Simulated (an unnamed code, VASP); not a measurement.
Given: the input of a run of the unnamed code on YbRu.

Contents of input.yaml:

```yaml
crystal:
  lattice:
    - [0.0, 2.77452, 2.77452]
    - [2.77452, 0.0, 2.77452]
    - [2.77452, 2.77452, 0.0]
  atoms:
    - { symbol: Yb, position: [0.5, 0.5, 0.5], spin: 1.0 }
    - { symbol: Ru, position: [0.0, 0.0, 0.0], spin: 1.0 }
hamiltonian:
  xc: pbe
  pseudopotentials: { kind: paw }
magnetization:
  spin_polarized: true
kpoints:
  mp_grid: { grid: [6, 6, 6] }
scf:
  occupations: { method: fermi_dirac, width: 0.05 }
output:
  forces: true
  stress: true
  eigenvalues: true
relax:
  f_tol: 0.01
  max_steps: 40
  cell: { stress_tol: 0.05 }
```

Potentials or basis: unnamed-code PAW.

Command:

```console
$ dft run input.yaml --threads 2 --pin off --max-ram 5632MiB --backend cpu --events-out ev --progress --plain --runs-dir out
```

Problem. Translate it to VASP 6.6.1. Potentials there: VASP PAW PBE potentials, release 64 (Yb, Ru_pv).

Solution. As run (the cutoff follows the program's own potentials):

INCAR

```
SYSTEM = YbRu
PREC = Accurate
ENCUT = 600
EDIFF = 1E-7
ISMEAR = -1
SIGMA = 0.05
LREAL = .False.
LASPH = .True.
NELM = 150
ALGO = Normal
ISIF = 3
LWAVE = .False.
LCHARG = .False.
ISPIN = 2
MAGMOM = 1 1
LORBIT = 11
LMAXMIX = 6
GGA = PE
IBRION = 2
NSW = 60
EDIFFG = -0.005
```

Contents of KPOINTS:

```
Automatic mesh
0
Gamma
  6 6 6
  0 0 0
```

The input POSCAR:

```
YbRu
1.0
    0.0000000000      2.7745200000      2.7745200000
    2.7745200000      0.0000000000      2.7745200000
    2.7745200000      2.7745200000      0.0000000000
Yb Ru
1 1
Direct
    0.5000000000      0.5000000000      0.5000000000
    0.0000000000      0.0000000000      0.0000000000
```

Potentials or basis: VASP PAW PBE potentials, release 64 (Yb, Ru_pv).

Run with:

```console
$ cat potpaw_PBE.64/Yb/POTCAR potpaw_PBE.64/Ru_pv/POTCAR > POTCAR
$ mpirun -np 1 vasp_std > vasp.out
```

Both were run:

|  | VASP | unnamed code | unnamed code less VASP |
| --- | --- | --- | --- |
| gap on the k mesh at the Fermi level, each at its own relaxed structure (eV) | none | none | - |
| net moment per atom (μB) | 0.49 | 0.48 | -0.005 |
| size of the moment on the site where the two differ most (μB) | 0.73 | 0.70 | -0.037 |
| relaxed volume (Å³/atom) | 21.69 | 21.54 | -0.158 |
| relaxed cell length with the largest relative difference (Å) | 3.944 | 3.935 | -0.0096 |

Site moments also hang on the region over which each program counts them. A gap of «none» marks a metal or a gap that the smearing closes. The two sets of potentials don't hold the same shells in valence.

Caveats: spin-orbit coupling is left out, which moves the levels of the heavy elements; without U or exact exchange the f levels are misplaced, which can close gaps and shift moments and volumes; the plane-wave basis is chosen anew once the cell has moved, so the energies of steps on either side of that aren't comparable (unnamed code). The state reached can hang on the start; a lower one may exist.

Time and hardware:

|  | unnamed code | VASP |
| --- | --- | --- |
| wall time | 7.1 s | not given |
| run on | 2 threads | 1 core |
| processor | Arm Neoverse V2 | Intel Xeon Platinum 8259CL (Skylake/Cascade Lake) |
| launch command | `dft run input.yaml --threads 2 --pin off --max-ram 5632MiB --backend cpu --events-out ev --progress --plain --runs-dir out` | `mpirun -np 1 vasp_std > vasp.out` |

Each time is that of a single run on a shared host, so it is rough. The unnamed code's time covers its whole relaxation, of 4 steps. The unnamed code was a development build. These times show the scale of the cost.
